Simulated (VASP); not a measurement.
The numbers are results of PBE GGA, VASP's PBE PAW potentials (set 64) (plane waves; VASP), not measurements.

The input files of a VASP run:

File POSCAR:
```
LaH2
1
    0.0000000000     2.8281700000     2.8281700000
    2.8281700000     0.0000000000     2.8281700000
    2.8281700000     2.8281700000     0.0000000000
La H
1 2
Direct
  0.0000000000   0.0000000000   0.0000000000
  0.7500000000   0.7500000000   0.7500000000
  0.2500000000   0.2500000000   0.2500000000
```

### KPOINTS
```
Automatic mesh
0
G
  9 9 9
0 0 0
```

INCAR:
```
ALGO  =  Normal
AMIX  =  0.05
BMIX  =  0.0001
EDIFF  =  1E-6
ENCUT  =  400
GGA  =  PE
IMIX  =  4
ISIF  =  2
ISMEAR  =  1
LASPH  =  .TRUE.
LCHARG  =  .FALSE.
LMAXMIX  =  6
LREAL  =  .FALSE.
LWAVE  =  .FALSE.
NELM  =  100
PREC  =  Accurate
SIGMA  =  0.1
SYSTEM  =  LaH2
```

POTCAR, in this order: La H (PBE.64 set). Program: vasp_std.

Output of the run:

### OSZICAR
```
       N       E                     dE             d eps       ncg     rms          rms(c)
DAV:   1     0.103507274462E+03    0.10351E+03   -0.38471E+03   700   0.129E+03
DAV:   2    -0.854649879795E+01   -0.11205E+03   -0.11014E+03  1156   0.229E+02
DAV:   3    -0.137910135889E+02   -0.52445E+01   -0.52076E+01   878   0.865E+01
DAV:   4    -0.142049187810E+02   -0.41391E+00   -0.41356E+00  1384   0.204E+01
DAV:   5    -0.142152856637E+02   -0.10367E-01   -0.10364E-01  1216   0.284E+00    0.495E+00
DAV:   6    -0.141128097203E+02    0.10248E+00   -0.23001E-02  1352   0.129E+00    0.459E+00
DAV:   7    -0.135540004018E+02    0.55881E+00   -0.23271E+00  1288   0.107E+01    0.107E+00
DAV:   8    -0.135549522626E+02   -0.95186E-03   -0.25277E-02  1128   0.156E+00    0.984E-01
DAV:   9    -0.135508834886E+02    0.40688E-02   -0.12634E-01  1324   0.459E+00    0.586E-01
DAV:  10    -0.135516278064E+02   -0.74432E-03   -0.47848E-03  1048   0.591E-01    0.490E-01
DAV:  11    -0.135522897502E+02   -0.66194E-03   -0.55874E-03  1344   0.879E-01    0.289E-01
DAV:  12    -0.135519562691E+02    0.33348E-03   -0.18757E-03  1346   0.386E-01    0.437E-02
DAV:  13    -0.135519350438E+02    0.21225E-04   -0.10942E-04  1344   0.134E-01    0.204E-02
DAV:  14    -0.135519336380E+02    0.14058E-05   -0.81038E-06  1280   0.297E-02    0.116E-02
DAV:  15    -0.135519319232E+02    0.17148E-05   -0.26181E-06  1322   0.145E-02    0.402E-03
DAV:  16    -0.135519318649E+02    0.58313E-07   -0.55089E-08   570   0.262E-03
   1 F= -.13551932E+02 E0= -.13551548E+02  d E =-.115223E-02
```

### OUTCAR
```
------------------------ aborting loop because EDIFF is reached ----------------------------------------
  FORCE on cell =-STRESS in cart. coord.  units (eV):
  Direction    XX          YY          ZZ          XY          YZ          ZX
  --------------------------------------------------------------------------------------
  Total       -0.0855846     -0.0855846     -0.0855846      0.0000000     -0.0000000      0.0000000
  in kB       -3.0308172     -3.0308172     -3.0308172      0.0000000     -0.0000000      0.0000000
  external PRESSURE =      -3.0308172 kB  Pullay stress =       0.0000000 kB
  volume of cell :       45.24
      direct lattice vectors                 reciprocal lattice vectors
     0.000000000  2.828170000  2.828170000    -0.176792767  0.176792767  0.176792767
     2.828170000  0.000000000  2.828170000     0.176792767 -0.176792767  0.176792767
     2.828170000  2.828170000  0.000000000     0.176792767  0.176792767 -0.176792767
 POSITION                                       TOTAL-FORCE (eV/Angst)
 -----------------------------------------------------------------------------------
      0.00000      0.00000      0.00000        -0.000000      0.000000     -0.000000
      4.24226      4.24226      4.24226         0.000000     -0.000000     -0.000000
      1.41409      1.41409      1.41409         0.000000      0.000000      0.000000
 -----------------------------------------------------------------------------------
    total drift:                               -0.000000     -0.000000      0.000000
  FREE ENERGIE OF THE ION-ELECTRON SYSTEM (eV)
  ---------------------------------------------------
  free  energy   TOTEN  =       -13.5519318649 eV

  energy  without entropy=      -13.5507796353  energy(sigma->0) =      -13.55154779
```
(Selected blocks of OUTCAR.)

The structure comes from a computed database's LaH2 entry (Fm-3m); how it stands against other phases isn't given here. The cell was not relaxed at this level. The run is one of a series of settings (AMIX = 0.05, BMIX = 0.0001, IMIX = 4 against the base run), some of them coarse on purpose. The electron count is odd and the run is not spin-polarised, which forces a metal.
